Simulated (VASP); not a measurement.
These are AM05 GGA, VASP's PBE PAW potentials (set 64) (plane waves; VASP) values and carry that method's errors.

The input files of a VASP run:

**POSCAR**
```
Pd
1
   -0.0000000000     1.9344870544     1.9344870544
    1.9344870544     0.0000000000     1.9344870544
    1.9344870544     1.9344870544    -0.0000000000
Pd
1
Direct
  0.0000000000   0.0000000000   0.0000000000
```

INCAR:
```
SYSTEM = Pd
PREC = Accurate
ENCUT = 520
EDIFF = 1E-7
NELM = 100
ALGO = Normal
LREAL = .FALSE.
LASPH = .TRUE.
ISMEAR = 0
SIGMA = 0.05
GGA = AM
LMAXMIX = 4
LWAVE = .FALSE.
LCHARG = .FALSE.
LORBIT = 11
ICHARG = 11
```

KPOINTS:
```
k-points along high-symmetry lines
15
Line-mode
Reciprocal
  0.000000   0.000000   0.000000 ! GAMMA
  0.500000   0.000000   0.500000 ! X

  0.500000   0.000000   0.500000 ! X
  0.625000   0.250000   0.625000 ! U

  0.375000   0.375000   0.750000 ! K
  0.000000   0.000000   0.000000 ! GAMMA

  0.000000   0.000000   0.000000 ! GAMMA
  0.500000   0.500000   0.500000 ! L

  0.500000   0.500000   0.500000 ! L
  0.500000   0.250000   0.750000 ! W

  0.500000   0.250000   0.750000 ! W
  0.500000   0.000000   0.500000 ! X
```

POTCAR, in this order: Pd (PBE.64 set). Program: vasp_std. Read from the step before: CHGCAR.

The resulting files:

OUTCAR:
```
 ion  position               nearest neighbor table
   1  0.000  0.000  0.000-
  LATTYP: Found a face centered cubic cell.
 ALAT       =     3.8689741088
 Subroutine PRICEL returns:
 Original cell was already a primitive cell.
 Subroutine GETGRP returns: Found 48 space group operations
The static configuration has the point symmetry O_h .
The dynamic configuration has the point symmetry O_h .
 Subroutine INISYM returns: Found 48 space group operations
   k-points           NKPTS =     90   k-points in BZ     NKDIM =     90   number of bands    NBANDS=      9
   number of dos      NEDOS =    301   number of ions     NIONS =      1
   total plane-waves  NPLWV =   8000
   dimension x,y,z NGX =    20 NGY =   20 NGZ =   20
   dimension x,y,z NGXF=    40 NGYF=   40 NGZF=   40
   ions per type =               1
   PREC   = accura    normal or accurate (medium, high low for compatibility)
   ISTART =      0    job   : 0-new  1-cont  2-samecut
   ICHARG =     11    charge: 1-file 2-atom 10-const
   ISPIN  =      1    spin polarized calculation?
   LNONCOLLINEAR =      F non collinear calculations
   LSORBIT =      F    spin-orbit coupling
   INIWAV =      1    electr: 0-lowe 1-rand  2-diag
   ENCUT  =  520.0 eV  38.22 Ry    6.18 a.u.   5.09  5.09  5.09*2*pi/ulx,y,z
   NELM   =    100;   NELMIN=  2; NELMDL= -5     # of ELM steps
   EDIFF  = 0.1E-06   stopping-criterion for ELM
   LREAL  =      F    real-space projection
   NLSPLINE    = F    spline interpolate recip. space projectors
   LMAXMIX     =    4 max onsite mixed and CHGCAR
   VOSKOWN=      0    Vosko Wilk Nusair interpolation
   EDIFFG = 0.1E-05   stopping-criterion for IOM
   NSW    =      0    number of steps for IOM
   NBLOCK =      1;   KBLOCK =      1    inner block; outer block
   IBRION =     -1    ionic relax: 0-MD 1-quasi-New 2-CG
   NFREE  =      0    steps in history (QN), initial steepest desc. (CG)
   ISIF   =      2    stress and relaxation
   ISYM   =      2    0-nonsym 1-usesym 2-fastsym
   TEIN   =    0.0    initial temperature
   TEBEG  =    0.0;   TEEND  =   0.0 temperature during run
   SMASS  =  -3.00    Nose mass-parameter (am)
   PSTRESS=    0.0 pullay stress
   NELECT =      10.0000    total number of electrons
   EFERMI =   0.00;   METHOD = LEGACY
   ISMEAR =     0;   SIGMA  =   0.05  broadening in eV -4-tet -1-fermi 0-gaus
   IALGO  =     38    algorithm
   LDIAG  =      T    sub-space diagonalisation (order eigenvalues)
   IMIX   =      4    mixing-type and parameters
     AMIX     =   0.40;   BMIX     =  1.00
     AMIX_MAG =   1.60;   BMIX_MAG =  1.00
     AMIN     =   0.10
   GGA     = AM    functional components
   VOSKOWN =     0    Vosko Wilk Nusair interpolation
   LHFCALC =     F    Hartree Fock is set to
   LHFONE  =     F    Hartree Fock one center treatment
   AEXX    =    0.0000 exact exchange contribution
   IVDW    =     0    specifies the selected vdW correction
   LEPSILON=     F    determine dielectric tensor
   LRPA    =     F    only Hartree local field effects (RPA)
  energy-cutoff  :      520.00
  volume of cell :       14.48
      direct lattice vectors                 reciprocal lattice vectors
     0.000000000  1.934487054  1.934487054    -0.258466449  0.258466449  0.258466449
     1.934487054  0.000000000  1.934487054     0.258466449 -0.258466449  0.258466449
     1.934487054  1.934487054  0.000000000     0.258466449  0.258466449 -0.258466449
 k-point     1 :   0.0000 0.0000 0.0000  plane waves:     387
 k-point     2 :   0.0357 0.0000 0.0357  plane waves:     391
 k-point     3 :   0.0714 0.0000 0.0714  plane waves:     383
 k-point     4 :   0.1071 0.0000 0.1071  plane waves:     383
 k-point     5 :   0.1429 0.0000 0.1429  plane waves:     383
 k-point     6 :   0.1786 0.0000 0.1786  plane waves:     371
 k-point     7 :   0.2143 0.0000 0.2143  plane waves:     379
 k-point     8 :   0.2500 0.0000 0.2500  plane waves:     375
 k-point     9 :   0.2857 0.0000 0.2857  plane waves:     383
 k-point    10 :   0.3214 0.0000 0.3214  plane waves:     387
 k-point    11 :   0.3571 0.0000 0.3571  plane waves:     387
...
```

File OSZICAR:
```
       N       E                     dE             d eps       ncg     rms          rms(c)
DAV:   1     0.394012639431E+02    0.39401E+02   -0.52965E+03  1644   0.103E+03
DAV:   2    -0.550130543064E+01   -0.44903E+02   -0.43491E+02  1739   0.195E+02
DAV:   3    -0.583197102793E+01   -0.33067E+00   -0.32520E+00  1897   0.198E+01
DAV:   4    -0.583359450215E+01   -0.16235E-02   -0.16232E-02  1955   0.123E+00
DAV:   5    -0.583361527676E+01   -0.20775E-04   -0.20774E-04  2038   0.105E-01
DAV:   6    -0.583361556842E+01   -0.29166E-06   -0.29261E-06  2099   0.919E-03
DAV:   7    -0.583361557281E+01   -0.43917E-08   -0.39605E-08  1910   0.765E-04
   1 F= -.58336156E+01 E0= -.58321762E+01  d E =-.287878E-02
```

File OUTCAR:
```
 val. band max:       10.1583471970   @ k =   0.5536   0.1071   0.5536

 cond. band min:      10.1836255728   @ k =   0.5000   0.0179   0.5179



 k-point     1 :       0.0000    0.0000    0.0000
  band No.  band energies     occupation
      1       2.5620      2.00000
      2       7.0086      2.00000
      3       7.0086      2.00000
      4       7.0086      2.00000
      5       8.6925      2.00000
      6       8.6925      2.00000
      7      27.0433      0.00000
      8      31.9607      0.00000
      9      31.9608      0.00000

 k-point     2 :       0.0357    0.0000    0.0357
  band No.  band energies     occupation
      1       2.6253      2.00000
      2       6.9725      2.00000
      3       7.0375      2.00000
      4       7.0375      2.00000
      5       8.6551      2.00000
      6       8.7064      2.00000
      7      27.1163      0.00000
      8      31.6920      0.00000
      9      31.9328      0.00000

 k-point     3 :       0.0714    0.0000    0.0714
  band No.  band energies     occupation
      1       2.8127      2.00000
      2       6.8675      2.00000
      3       7.1241      2.00000
      4       7.1241      2.00000
      5       8.5474      2.00000
      6       8.7479      2.00000
      7      27.3298      0.00000
      8      31.0857      0.00000
      9      31.8215      0.00000

 k-point     4 :       0.1071    0.0000    0.1071
  band No.  band energies     occupation
      1       3.1155      2.00000
      2       6.7024      2.00000
      3       7.2668      2.00000
      4       7.2668      2.00000
      5       8.3832      2.00000
      6       8.8152      2.00000
      7      27.6676      0.00000
      8      30.4186      0.00000
      9      31.5516      0.00000

 k-point     5 :       0.1429    0.0000    0.1429
  band No.  band energies     occupation
      1       3.5160      2.00000
      2       6.4901      2.00000
      3       7.4635      2.00000
      4       7.4635      2.00000
...
```

The density is held fixed in this step, so its total energy and stress have no physical meaning. Pd is a metal: the "val. band max" and "cond. band min" are only the sampled levels next to the Fermi level, not the edges of a gap. The occupations follow from the k-points on the lines alone, not from a full mesh.

The compound is Pd in the fcc structure. It was relaxed first.
